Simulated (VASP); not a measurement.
A convergence study with VASP on CaO (rock salt): a few settings are varied, all else stays as given below, so the limit is that of these other settings. The cell's lengths are 1 % over those of the tabulated start and one atom is moved, so it is off equilibrium.

```
CELL_PARAMETERS angstrom
      0.00000     2.42905     2.42905
      2.42905     0.00000     2.42905
      2.42905     2.42905     0.00000
ATOMIC_POSITIONS crystal
  Ca 0.00000 0.00000 0.00000
  O  0.48753 0.51247 0.51247
```

These are PBEsol GGA, VASP's PBE PAW potentials (set 64) (plane waves; VASP) values and carry that method's errors. The last row used: LREAL = Auto, 700 eV cut-off, 8×8×8 Γ-centred mesh, Gaussian smearing of 0.050 eV, potentials Ca_sv O.

Gaps are read on the run's mesh, which can miss a band edge.

```
setting                                        E (eV/atom)  pressure (GPa)  gap on the mesh (eV)  plane waves
---------------------------------------------  -----------  --------------  --------------------  -----------
ENCUT = 400, LREAL = .FALSE., PREC = Normal        -6.7006           -8.56                 3.573          544
ENCUT = 500, LREAL = .FALSE., PREC = Normal        -6.6918           -5.22                 3.559          745
ENCUT = 600, LREAL = .FALSE., PREC = Normal        -6.6930           -5.21                 3.560          982
ENCUT = 700, LREAL = .FALSE., PREC = Normal        -6.6939           -5.23                 3.562         1243
ENCUT = 400, LREAL = .FALSE., PREC = Accurate      -6.7003           -8.59                 3.574          544
ENCUT = 500, LREAL = .FALSE., PREC = Accurate      -6.6918           -5.22                 3.559          745
ENCUT = 600, LREAL = .FALSE., PREC = Accurate      -6.6930           -5.21                 3.560          982
ENCUT = 700, LREAL = .FALSE., PREC = Accurate      -6.6939           -5.23                 3.562         1243
ENCUT = 400, LREAL = Auto, PREC = Normal           -6.7006           -8.54                 3.573          544
ENCUT = 500, LREAL = Auto, PREC = Normal               [?]             [?]                 3.559          745
ENCUT = 600, LREAL = Auto, PREC = Normal           -6.6930           -5.19                 3.560          982
ENCUT = 700, LREAL = Auto, PREC = Normal               [?]           -5.22                 3.562         1243
ENCUT = 400, LREAL = Auto, PREC = Accurate         -6.7003           -8.59                 3.574          544
ENCUT = 500, LREAL = Auto, PREC = Accurate         -6.6922           -5.23                 3.559          745
ENCUT = 600, LREAL = Auto, PREC = Accurate         -6.6931           -5.20                 3.560          982
ENCUT = 700, LREAL = Auto, PREC = Accurate         -6.6941           -5.23                 3.562         1243
```

Task: Fill in the missing entries.

Result: 
- ENCUT = 500, LREAL = Auto, PREC = Normal, E (eV/atom): -6.6916
- ENCUT = 500, LREAL = Auto, PREC = Normal, pressure (GPa): -5.34
- ENCUT = 700, LREAL = Auto, PREC = Normal, E (eV/atom): -6.6936

Left out are rungs that failed or repeat a setting and relaxations that didn't move; long series are thinned to 24 rows.

The compound is CaO in the rock salt structure. The cell was not relaxed at this level, it is distorted from the ideal structure.
